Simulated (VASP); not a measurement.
# TiP4W3 in VASP: further runs

TiP4W3 is run at these levels: PBE; tasks: single point.

Program: VASP 6.6.1. These are calculated values, not measurements. Logs are shortened: lines on timing, memory, paths and dates and some standing lists are left out, and cuts for length are marked.

**1. The cell of the first run**

The cell holds a disordered packing, 16 atoms: a = 6.446 Å, b = 6.618 Å, c = 6.488 Å, α = 89.71°, β = 86.85°, γ = 93.52°.

**2. Single point, PBE**

The input, INCAR:

```
ALGO     = Normal         # electronic algorithm
EDIFF    = 1E-6           # SCF threshold, eV
ENCUT    = 520            # plane-wave cutoff, eV
GGA      = PE             # functional
ISIF     = 2              # what is computed and relaxed
ISMEAR   = -1             # smearing method
ISYM     = 0            
LASPH    = True           # aspherical terms in the spheres
LCHARG   = False          # write CHGCAR
LREAL    = Auto         
LWAVE    = False          # write WAVECAR
NBANDS   = 88             # bands
NELM     = 100            # most SCF steps
PREC     = Accurate       # precision mode
SIGMA    = 0.0827         # smearing width, eV
```

The input, KPOINTS:

```
Automatic mesh
0
Gamma
  1 1 1
  0.25 0.25 0.25
```

The input, POSCAR:

```
TiP4W3
1.0
    6.4402430000     -0.2009890000      0.1779060000
   -0.2009890000      6.6150230000      0.0195660000
    0.1779060000      0.0195660000      6.4856700000
Ti P W
2 8 6
Direct
    0.8392809322      0.0810120528      0.6256078099
    0.9132452448      0.9091772414      0.1149895430
    0.2325105449      0.2599170702      0.1098673601
    0.1134654003      0.8624796428      0.4522959922
    0.5709079561      0.8049121638      0.4248565126
    0.6282528879      0.0262568296      0.9699676827
    0.6365368238      0.5848117021      0.1062577735
    0.8148321546      0.3112940188      0.3249108715
    0.5555248487      0.3120137636      0.7168129021
    0.2216500001      0.6484486993      0.7813631572
    0.2551945961      0.7074149853      0.1524536507
    0.4437210283      0.4459204645      0.4009975048
    0.6138624407      0.7057656784      0.7788205655
    0.9190068298      0.5462843757      0.5490418987
    0.2991677091      0.0281519133      0.8629696622
    0.9384310525      0.4476769022      0.9913275327
```

Potentials or basis: VASP PAW PBE potentials, release 64 (Ti_sv, P, W_sv).

Run with:

```
$ cat potpaw_PBE.64/Ti_sv/POTCAR potpaw_PBE.64/P/POTCAR potpaw_PBE.64/W_sv/POTCAR > POTCAR
$ mpirun -np 1 vasp_std > vasp.out
```

OUTCAR:

```text
EDIFF = 1E-6
   ENCUT = 520
   GGA = PE
   ISIF = 2
   ISMEAR = -1
   ISYM = 0
   LASPH = True
   LREAL = Auto
   NELM = 100
   PREC = Accurate

 ion  position               nearest neighbor table
   1  0.839  0.081  0.626-   8 2.49   9 2.50   6 2.56   4 2.57   5 2.81  13 2.94  14 3.12
   2  0.913  0.909  0.115-   6 2.28   4 2.63  11 2.67   7 2.71  15 2.96  16 3.17
   3  0.233  0.260  0.110-  15 2.27  16 2.48  12 2.65  11 2.97
   4  0.113  0.862  0.452-  11 2.37  14 2.43   1 2.57   2 2.63  10 2.70  15 3.15
   5  0.571  0.805  0.425-  13 2.42  12 2.47   7 2.57   1 2.81  11 2.82  14 3.04
   6  0.628  0.026  0.970-  15 2.27   2 2.28  13 2.46   1 2.56   9 2.58
   7  0.637  0.585  0.106-  13 2.28  16 2.29  12 2.37   5 2.57  11 2.64   8 2.65   2 2.71
   8  0.815  0.311  0.325-  14 2.23  16 2.42   1 2.49  12 2.63   7 2.65
   9  0.556  0.312  0.717-  12 2.39   1 2.50  15 2.57   6 2.58  13 2.65  14 2.89  16 3.21
  10  0.222  0.648  0.781-  11 2.46  16 2.52  13 2.53  14 2.59  15 2.59   4 2.70  12 3.13
  11  0.255  0.707  0.152-   4 2.37  10 2.46   7 2.64   2 2.67  12 2.74   5 2.82  15 2.82  16 2.84
                             3 2.97  13 3.26  14 3.40
  12  0.444  0.446  0.401-   7 2.37   9 2.39   5 2.47   8 2.63   3 2.65  11 2.74  10 3.13  13 3.21
                            14 3.29
  13  0.614  0.706  0.779-   7 2.28   5 2.42   6 2.46  10 2.53   9 2.65  14 2.67   1 2.94  15 3.06
                            16 3.15  12 3.21  11 3.26
  14  0.919  0.546  0.549-   8 2.23   4 2.43  10 2.59  13 2.67   9 2.89  16 2.95   5 3.04   1 3.12
                            12 3.29  11 3.40
  15  0.299  0.028  0.863-   3 2.27   6 2.27   9 2.57  10 2.59  11 2.82   2 2.96  13 3.06   4 3.15

  16  0.938  0.448  0.991-   7 2.29   8 2.42   3 2.48  10 2.52  11 2.84  14 2.95  13 3.15   2 3.17
                             9 3.21

IMPORTANT INFORMATION: All symmetrisations will be switched off!
NOSYMM: (Re-)initialisation of all symmetry stuff for point group C_1.

----------------------------------------------------------------------------------------

                                     Primitive cell

  volume of cell :     275.8296

  direct lattice vectors                    reciprocal lattice vectors
     6.440243000 -0.200989000  0.177906000     0.155539781  0.004738539 -0.004280849
    -0.200989000  6.615023000  0.019566000     0.004738539  0.151316763 -0.000586474
     0.177906000  0.019566000  6.485670000    -0.004280849 -0.000586474  0.154305270

  length of vectors
     6.445834083  6.618104615  6.488139080     0.155670815  0.151392076  0.154365754

  position of ions in fractional coordinates (direct lattice)
     0.839280932  0.081012053  0.625607810
     0.913245245  0.909177241  0.114989543
     0.232510545  0.259917070  0.109867360
     0.113465400  0.862479643  0.452295992
     0.570907956  0.804912164  0.424856513
     0.628252888  0.026256830  0.969967683
[... 8 lines left out ...]
     0.299167709  0.028151913  0.862969662
     0.938431053  0.447676902  0.991327533

  ion indices of the primitive-cell ions
   primitive index   ion index
                 1           1
                 2           2
                 3           3
                 4           4
                 5           5
                 6           6
[... 8 lines left out ...]
                15          15
                16          16

----------------------------------------------------------------------------------------

 KPOINTS: Automatic mesh

Automatic generation of k-mesh.
 Grid dimensions read from file:
 generate k-points for:    1    1    1

 Generating k-lattice:

  Cartesian coordinates                     Fractional coordinates (reciprocal lattice)
     0.155539781  0.004738539 -0.004280849     1.000000000 -0.000000000  0.000000000
     0.004738539  0.151316763 -0.000586474    -0.000000000  1.000000000 -0.000000000
    -0.004280849 -0.000586474  0.154305270     0.000000000  0.000000000  1.000000000

  Length of vectors
     0.155670815  0.151392076  0.154365754

[... 38 lines left out ...]
   TEBEG  =    0.0;   TEEND  =   0.0 temperature during run
   PSTRESS=    0.0 pullay stress
   NELECT =     148.0000    total number of electrons
   NUPDOWN=      -1.0000    fix difference up-down
   EMIN   =  10.00;   EMAX   =-10.00  energy-range for DOS
   EFERMI =   0.00;   METHOD = LEGACY
   ISMEAR =    -1;   SIGMA  =   0.08  broadening in eV -4-tet -1-fermi 0-gaus
   EFERMI_NEDOS =   21; number of points for ismear=-14 and -15
   IALGO  =     38    algorithm
   IMIX   =      4    mixing-type and parameters
     AMIX     =   0.40;   BMIX     =  1.00
     AMIX_MAG =   1.60;   BMIX_MAG =  1.00
  volume/ion in A,a.u.               =      17.24       116.34
  Fermi-wavevector in a.u.,A,eV,Ry     =   1.330297  2.513896 24.078078  1.769689
  Thomas-Fermi vector in A             =   2.459394
   LORBIT       =      0    0 simple, 1 ext, 2 COOP (PROOUT), +10 PAW based schemes
   GGA     = PE    functional components
   LHFCALC =     F    Hartree Fock is set to
   AEXX    =    0.0000 exact exchange contribution
   IVDW    =     0    specifies the selected vdW correction
   LEPSILON=     F    determine dielectric tensor
   LRPA    =     F    only Hartree local field effects (RPA)
 non-spin polarized calculation
  energy-cutoff  :      520.00
  volume of cell :      275.83
 maximum number of plane-waves:      7414
 NGX is ok and might be reduce to    48
   NGX = 23   NGY = 25   NGZ = 25

 number of electron     148.0000004 magnetization

 Free energy of the ion-electron system (eV)
  ---------------------------------------------------
  ext. energy  EPLUGINS =         0.00000000
  ---------------------------------------------------
  free energy    TOTEN  =      -135.52268622 eV

  energy without entropy =     -135.33269816  energy(sigma->0) =     -135.42769219

 E-fermi :   8.4867     XC(G=0): -11.5102

 val. band max:        8.3533679371   @ k =   0.2500   0.2500   0.2500
 cond. band min:       8.6175607946   @ k =   0.2500   0.2500   0.2500
 fundamental gap:      0.2641928576
 Fermi energy:         8.4867489635

 k-point     1 :       0.2500    0.2500    0.2500
  band No.  band energies     occupation
      1     -65.6679      2.00000
      2     -65.5542      2.00000
      3     -65.5374      2.00000
      4     -65.5052      2.00000
      5     -65.3794      2.00000
      6     -65.3463      2.00000
[... 78 lines left out ...]
     85      10.3022      0.00000
     86      10.4139      0.00000
 [bands above 86 left out]

------------------------ aborting loop because EDIFF is reached ----------------------------------------

  FORCE on cell =-STRESS in cart. coord.  units (eV):
  Direction    XX          YY          ZZ          XY          YZ          ZX
  --------------------------------------------------------------------------------------
  -------------------------------------------------------------------------------------
  Total       -8.0133617     -6.6216130     -3.2543287     -7.9241182     -3.8045830     -2.7699113
  in kB      -46.5462267    -38.4621472    -18.9030182    -46.0278491    -22.0992126    -16.0892425
  external PRESSURE =     -34.6371307 kB  Pullay stress =       0.0000000 kB

 VOLUME and BASIS-vectors are now :
 -----------------------------------------------------------------------------
  energy-cutoff  :      520.00
  volume of cell :      275.83
      direct lattice vectors                 reciprocal lattice vectors
     6.440243000 -0.200989000  0.177906000     0.155539781  0.004738539 -0.004280849
    -0.200989000  6.615023000  0.019566000     0.004738539  0.151316763 -0.000586474
     0.177906000  0.019566000  6.485670000    -0.004280849 -0.000586474  0.154305270

 POSITION                                       TOTAL-FORCE (eV/Angst)
 -----------------------------------------------------------------------------------
      5.50019      0.37945      4.20838         0.405117     -0.728217     -0.841601
      5.71924      5.83293      0.92604         0.809778      0.734811      1.048662
      1.46473      1.67478      0.75901         0.191317      1.594528      2.275116
      0.63786      5.69137      2.97050        -0.281326      1.299094      0.574400
      3.59059      5.21808      2.87280         0.484918      0.358725     -0.828844
      4.21339      0.06640      6.40317        -0.293783      0.059197      0.443110
[... 8 lines left out ...]
      2.07458      0.14298      5.65071        -1.272357     -0.751192     -2.172960
      6.13011      2.79218      6.60514         1.397561      0.247665     -1.679541
 -----------------------------------------------------------------------------------
    total drift:                               -0.004740      0.000701     -0.010459

  FREE ENERGIE OF THE ION-ELECTRON SYSTEM (eV)
  ---------------------------------------------------
  free  energy   TOTEN  =      -135.5226862168 eV

  energy  without entropy=     -135.3326981550  energy(sigma->0) =     -135.42769219
```

It took 2.6 min on 1 thread of AMD EPYC 7R13, shared host; peak memory 0.3 GiB.

Results:

| Quantity | Value |
| --- | --- |
| Free energy | -135.5227 eV |
| Pressure | -3.5 GPa |
| Largest force | 3.287 eV/Å |

Forces on the atoms (eV/Å):
```
Ti   0.405 -0.728 -0.842
Ti   0.810  0.735  1.049
P    0.191  1.595  2.275
P   -0.281  1.299  0.574
P    0.485  0.359 -0.829
P   -0.294  0.059  0.443
P   -0.446 -0.270  1.844
P   -1.195 -2.571 -0.966
P    0.132  0.213  0.692
P    0.072  0.352 -0.908
W    0.071 -1.439 -0.218
W    0.216  0.018 -0.478
W   -1.818 -0.895 -1.091
W    1.527  1.777  2.306
W   -1.272 -0.751 -2.173
W    1.398  0.248 -1.680
```

Levels at points of the mesh, in eV from the Fermi level:
```csv
k point,band 70,band 71,band 72,band 73,band 74,band 75,band 76,band 77,band 78,band 79
"(0.25, 0.25, 0.25)",-0.68,-0.53,-0.45,-0.33,-0.13,0.13,0.32,0.56,0.78,0.99
```

Caveat: the k points lie up to 0.98 Å⁻¹ apart; the atoms stand as in a frame of molecular dynamics; spin-orbit coupling is left out, which moves the levels of the heavy elements.

**3. Single point, PBE**

The input, INCAR:

```
ALGO = Normal
EDIFF = 1E-6
ENCUT = 520
GGA = PE
ISIF = 2
ISMEAR = -1
ISYM = 0
LASPH = T
LCHARG = F
LREAL = Auto
LWAVE = F
NBANDS = 88
NELM = 60
PREC = Accurate
SIGMA = 0.0827
```

KPOINTS is that of step 2.

The input, POSCAR:

```
TiP4W3
1.0
    6.4402430000     -0.2009890000      0.1779060000
   -0.2009890000      6.6150230000      0.0195660000
    0.1779060000      0.0195660000      6.4856700000
Ti P W
2 8 6
Direct
    0.8155438103      0.0554874292      0.5930550268
    0.9219143531      0.9868646862      0.1330392867
    0.2461913726      0.3060621821      0.1426138957
    0.1272790713      0.9368225067      0.4483933688
    0.5739544117      0.7937199050      0.4134772726
    0.6009406900      0.0108368074      1.0035131317
    0.6542466532      0.5915105781      0.1186395698
    0.7958315536      0.2975028129      0.3125032343
    0.5986606273      0.3018610064      0.7651896365
    0.2166246807      0.6879989528      0.7920004845
    0.2490531619      0.7004352391      0.1745747521
    0.4654272825      0.4195592464      0.4153991180
    0.6102500876      0.6972781987      0.7623036483
    0.9312685446      0.5762403380      0.5554351393
    0.2653942516      0.0593841227      0.8555140580
    0.9571732783      0.4517974100      0.9444976791
```

Potentials or basis: VASP PAW PBE potentials, release 64 (Ti_sv, P, W_sv).

Run with:

```
$ cat potpaw_PBE.64/Ti_sv/POTCAR potpaw_PBE.64/P/POTCAR potpaw_PBE.64/W_sv/POTCAR > POTCAR
$ mpirun -np 1 vasp_std > vasp.out
```

It took 2.6 min on 1 thread of AMD EPYC 7R13, shared host; peak memory 0.3 GiB.

Results (log left out):

* Free energy: -136.9286 eV
* Pressure: -10.0 GPa
* Largest force: 2.873 eV/Å

Forces on the atoms (eV/Å):
```
Ti  -0.245 -0.145  0.751
Ti   1.507 -0.064  0.510
P   -0.273 -0.408  0.028
P    0.555 -1.223  0.089
P   -0.110  0.005 -1.032
P   -2.213 -1.086 -1.476
P    0.195  0.101  0.389
P    0.781 -0.098 -0.349
P   -0.875  1.397 -0.707
P    0.898  0.659 -0.434
W   -0.173  0.124 -0.879
W    0.612  2.148  0.821
W   -1.084 -0.267  1.573
W    0.321 -0.015 -0.469
W    1.017 -0.129  0.102
W   -0.913 -1.000  1.081
```

Stress tensor (GPa, compression positive):
```
 -8.48  -3.35  -1.87
 -3.35 -12.92  -4.21
 -1.87  -4.21  -8.64
```

Levels at points of the mesh, in eV from the Fermi level:
```
           k point  band 71  band 72  band 73  band 74  band 75  band 76  band 77  band 78
(0.25, 0.25, 0.25)    -0.69    -0.54    -0.33    -0.18     0.17     0.41     0.61     0.78
```

Caveat: the k points lie up to 0.98 Å⁻¹ apart; the atoms stand as in a frame of molecular dynamics; spin-orbit coupling is left out, which moves the levels of the heavy elements.

**4. Single point, PBE**

The input, INCAR:

```
PREC = Accurate ; ENCUT = 520
EDIFF = 1E-6 ; ISMEAR = -1
SIGMA = 0.0827 ; LREAL = Auto
LASPH = True ; NELM = 100
ALGO = Normal ; ISIF = 2
LWAVE = False ; LCHARG = True
GGA = PE ; LELF = True
LVHAR = True ; NBANDS = 88
ISYM = 0
```

KPOINTS is that of step 3.

The input, POSCAR:

```
TiP4W3
1.0
    6.4402430000     -0.2009890000      0.1779060000
   -0.2009890000      6.6150230000      0.0195660000
    0.1779060000      0.0195660000      6.4856700000
Ti P W
2 8 6
Direct
    0.8269983637      0.0721426950      0.6239388506
    0.9711457200      1.0016694480      0.1454651077
    0.2455174622      0.3029336640      0.1610525621
    0.1320933695      0.9284113587      0.4876736714
    0.6165972707      0.8280651040      0.3822733386
    0.6232008773      0.0006586243      0.9905809173
    0.6652482313      0.5867135715      0.1150366439
    0.8313038641      0.2923481208      0.3158739146
    0.5801131698      0.3295293639      0.7690915225
    0.2111845072      0.7018531219      0.7799355426
    0.2482943011      0.6776444370      0.1453994981
    0.4794777082      0.4486203876      0.4143188495
    0.6106984129      0.7018568695      0.7535177640
    0.9473767136      0.5725118613      0.5435024032
    0.2998125637      0.0677885901      0.8374703299
    0.9712982780      0.4314518301      0.9303122765
```

Run with:

```
$ cat potpaw_PBE.64/Ti_sv/POTCAR potpaw_PBE.64/P/POTCAR potpaw_PBE.64/W_sv/POTCAR > POTCAR
$ mpirun -np 1 vasp_std > vasp.out
```

Wall time 2.9 min (1 thread of AMD EPYC 7R13, shared host); peak memory 0.3 GiB.

It converged, with:

| Property | Result |
| --- | --- |
| Free energy | -137.0658 eV |
| Pressure | -10.9 GPa |
| Largest force | 1.626 eV/Å |

Forces in eV/Å, atoms in the order of the input:
```
Ti  -0.843 -0.061 -0.174
Ti  -0.394 -0.472 -0.541
P   -0.045 -0.677 -0.545
P    1.025 -0.513 -0.749
P   -0.431 -0.632  0.295
P   -0.495 -0.256  0.053
P    0.742 -0.121 -0.752
P   -0.606  1.299  0.130
P    0.625  0.185 -0.667
P    1.279 -0.139 -0.175
W    0.745  1.359  0.490
W    0.850  0.589  0.942
W   -0.494  0.077  0.676
W   -0.652  0.050  0.094
W   -0.239 -1.093 -0.104
W   -1.068  0.405  1.027
```

Stress tensor (GPa, compression positive):
```
-12.60  -1.45  -1.43
 -1.45  -9.09  -3.67
 -1.43  -3.67 -11.14
```

Levels at points of the mesh, in eV from the Fermi level:
```tsv
k point	band 71	band 72	band 73	band 74	band 75	band 76	band 77	band 78
(0.25, 0.25, 0.25)	-0.68	-0.51	-0.26	-0.15	0.13	0.45	0.71	0.78
```

Caveat: the k points lie up to 0.98 Å⁻¹ apart; the atoms stand as in a frame of molecular dynamics; spin-orbit coupling is left out, which moves the levels of the heavy elements.

**5. Single point, PBE**

The input, INCAR:

```
ALGO = Normal
EDIFF = 1E-6
ENCUT = 520
GGA = PE
ISIF = 2
ISMEAR = -1
ISYM = 0
LASPH = T
LCHARG = T
LELF = T
LREAL = Auto
LVHAR = T
LWAVE = F
NBANDS = 88
NELM = 80
PREC = Accurate
SIGMA = 0.05
```

KPOINTS is that of step 4.

The input, POSCAR:

```
TiP4W3
1.0
    6.4402430000     -0.2009890000      0.1779060000
   -0.2009890000      6.6150230000      0.0195660000
    0.1779060000      0.0195660000      6.4856700000
Ti P W
2 8 6
Direct
    0.8193348563      0.0509575992      0.5998467971
    0.9553129356     -0.0047770926      0.1300709974
    0.2476404689      0.2955509691      0.1405781553
    0.1421763657      0.9006066741      0.4655025157
    0.5963138577      0.8054203624      0.3823113621
    0.5848681015     -0.0367078520      1.0046172071
    0.6569643576      0.5637243510      0.1256803489
    0.8171873901      0.3015544209      0.3104490741
    0.5957087860      0.3072520619      0.7642572223
    0.2328897530      0.6642582857      0.7787202614
    0.2500799569      0.6897306688      0.1643709910
    0.4727403514      0.4297060861      0.4242547070
    0.6094252107      0.6771628124      0.7694053553
    0.9478645137      0.5566541961      0.5498328962
    0.2934808246      0.0337944184      0.8280467213
    0.9596129375      0.4364877773      0.9542552706
```

Run with:

```
$ cat potpaw_PBE.64/Ti_sv/POTCAR potpaw_PBE.64/P/POTCAR potpaw_PBE.64/W_sv/POTCAR > POTCAR
$ mpirun -np 1 vasp_std > vasp.out
```

Wall time 2.8 min (1 thread of AMD EPYC 7R13, shared host); peak memory 0.3 GiB.

The run converged. Its results:

- Free energy: -137.7724 eV
- Pressure: -10.9 GPa
- Largest force: 1.379 eV/Å

Forces on the atoms (eV/Å):
```
Ti   0.108 -0.541  0.019
Ti  -0.159 -0.341 -0.055
P   -0.102 -0.674  0.003
P   -0.364  0.326 -0.036
P   -0.218 -0.496  0.596
P    0.585  0.004  0.546
P    0.262  0.716 -0.599
P    0.162 -0.965  0.191
P   -0.059 -0.264 -0.378
P   -0.233  0.182  0.040
W    0.877 -0.060 -0.872
W    0.364  1.198  0.578
W   -0.050  0.744 -0.313
W   -0.459  0.098  0.557
W   -0.436  0.560 -0.207
W   -0.278 -0.487 -0.070
```

Stress tensor (GPa, compression positive):
```
-10.87  -3.58  -0.79
 -3.58  -9.44  -2.86
 -0.79  -2.86 -12.26
```

Levels at points of the mesh, in eV from the Fermi level:
```
           k point  band 70  band 71  band 72  band 73  band 74  band 75  band 76  band 77  band 78  band 79
(0.25, 0.25, 0.25)    -0.88    -0.75    -0.49    -0.32    -0.17     0.17     0.35     0.69     0.89     0.98
```

Caveat: the k points lie up to 0.98 Å⁻¹ apart; the atoms stand as in a frame of molecular dynamics; spin-orbit coupling is left out, which moves the levels of the heavy elements.

**6. The runs side by side**

| cell | smearing | pressure (GPa) | largest force (eV/Å) |
| --- | --- | --- | --- |
| as given, atomic positions A | fermi-dirac 0.0827 eV | -3.5 | 3.29 |
| as given, atomic positions B | fermi-dirac 0.0827 eV | -10.0 | 2.87 |
| as given, atomic positions C | fermi-dirac 0.0827 eV | -10.9 | 1.63 |
| as given, atomic positions D | fermi-dirac 0.05 eV | -10.9 | 1.38 |

Alike in all rows: task single point; level PBE; potentials or basis VASP PAW PBE potentials, release 64 (Ti_sv, P, W_sv); no spin polarisation; k mesh 1 × 1 × 1, shifted; cutoff (eV) 520.

Caveats: all runs use coarse meshes; the atoms stand as in a frame of molecular dynamics; spin-orbit coupling is left out, which moves the levels of the heavy elements.

Total energies depend on the potentials used, so only differences within one code and one set of settings carry meaning.
